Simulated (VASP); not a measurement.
Output of a VASP run:

### OSZICAR
```
       N       E                     dE             d eps       ncg     rms          rms(c)
DAV:   1     0.347799440210E+02    0.34780E+02   -0.56493E+03   580   0.115E+03
DAV:   2    -0.497862466731E+01   -0.39759E+02   -0.37847E+02   724   0.178E+02
DAV:   3    -0.109703309908E+02   -0.59917E+01   -0.59704E+01   990   0.541E+01
DAV:   4    -0.113012616338E+02   -0.33093E+00   -0.33068E+00   884   0.133E+01
DAV:   5    -0.113060244526E+02   -0.47628E-02   -0.47623E-02   842   0.167E+00    0.271E+00
DAV:   6    -0.111204092232E+02    0.18562E+00   -0.35091E-01   634   0.257E+00    0.167E+00
DAV:   7    -0.111072627131E+02    0.13147E-01   -0.16075E-01   772   0.191E+00    0.726E-01
DAV:   8    -0.111158269769E+02   -0.85643E-02   -0.21723E-02   722   0.103E+00    0.201E-01
DAV:   9    -0.111159673666E+02   -0.14039E-03   -0.15761E-03   844   0.235E-01    0.104E-01
DAV:  10    -0.111163629653E+02   -0.39560E-03   -0.74978E-04   632   0.162E-01    0.441E-02
DAV:  11    -0.111163642388E+02   -0.12735E-05   -0.39295E-05   754   0.414E-02    0.740E-03
DAV:  12    -0.111163706798E+02   -0.64410E-05   -0.11168E-05   652   0.213E-02    0.305E-03
DAV:  13    -0.111163704089E+02    0.27086E-06   -0.17668E-07   850   0.389E-03    0.156E-03
DAV:  14    -0.111163702532E+02    0.15567E-06   -0.84902E-08   610   0.187E-03    0.215E-04
DAV:  15    -0.111163702696E+02   -0.16335E-07   -0.79579E-09   350   0.839E-04
   1 F= -.11116370E+02 E0= -.11116370E+02  d E =-.521386E-14
```

OUTCAR:
```
------------------------ aborting loop because EDIFF is reached ----------------------------------------
  FORCE on cell =-STRESS in cart. coord.  units (eV):
  Direction    XX          YY          ZZ          XY          YZ          ZX
  --------------------------------------------------------------------------------------
  Total       -0.6187308     -0.6187308     -0.6187308      0.0000000     -0.0000000      0.0000000
  in kB      -17.2928295    -17.2928295    -17.2928295      0.0000000     -0.0000000      0.0000000
  external PRESSURE =     -17.2928295 kB  Pullay stress =       0.0000000 kB
  volume of cell :       57.33
      direct lattice vectors                 reciprocal lattice vectors
     0.000000000  3.060357006  3.060357006    -0.163379632  0.163379632  0.163379632
     3.060357006  0.000000000  3.060357006     0.163379632 -0.163379632  0.163379632
     3.060357006  3.060357006  0.000000000     0.163379632  0.163379632 -0.163379632
 POSITION                                       TOTAL-FORCE (eV/Angst)
 -----------------------------------------------------------------------------------
      1.53018      1.53018      1.53018         0.000000     -0.000000      0.000000
      4.59054      4.59054      4.59054        -0.000000     -0.000000     -0.000000
      0.00000      0.00000      0.00000        -0.000000      0.000000     -0.000000
 -----------------------------------------------------------------------------------
    total drift:                                0.000000     -0.000000      0.000000
  FREE ENERGIE OF THE ION-ELECTRON SYSTEM (eV)
  ---------------------------------------------------
  free  energy   TOTEN  =       -11.1163702696 eV

  energy  without entropy=      -11.1163702696  energy(sigma->0) =      -11.11637027
```
(Selected blocks of OUTCAR.)

**POSCAR**
```
Li2Se
1
    0.0000000000     3.0603570057     3.0603570057
    3.0603570057     0.0000000000     3.0603570057
    3.0603570057     3.0603570057     0.0000000000
Li Se
2 1
Direct
  0.2500000000   0.2500000000   0.2500000000
  0.7500000000   0.7500000000   0.7500000000
  1.0000000000   1.0000000000   1.0000000000
```

### Question
Write an INCAR and KPOINTS that could have produced this output.

### Answer
One answer among several that fit: the input of the run itself, PBE GGA, plane waves, VASP's PBE PAW potentials (set 64).

INCAR:
```
! general
SYSTEM  = Li2Se
PREC    = Accurate
ENCUT   = 520
LREAL   = .False.
LASPH   = .True.

! electronic loop
EDIFF   = 1E-7
NELM    = 100   ! most electronic steps
ALGO    = Normal   ! blocked Davidson
LMAXMIX = 4   ! l cut-off of mixed one-centre charges

! smearing
ISMEAR  = 0   ! Gaussian
SIGMA   = 0.05

! functional
GGA     = PE   ! PBE

! ions
ISIF    = 2   ! forces and stress, cell fixed

! output
LWAVE   = .False.
LCHARG  = .False.
```

**KPOINTS**
```
kpoints
0
G
8 8 8
0 0 0
```

POTCAR, in this order: Li_sv Se (PBE.64 set). Program: vasp_std.

The compound is Li2Se in the antifluorite structure. This cell is one point of a volume scan, at 1.06 of the reference volume.
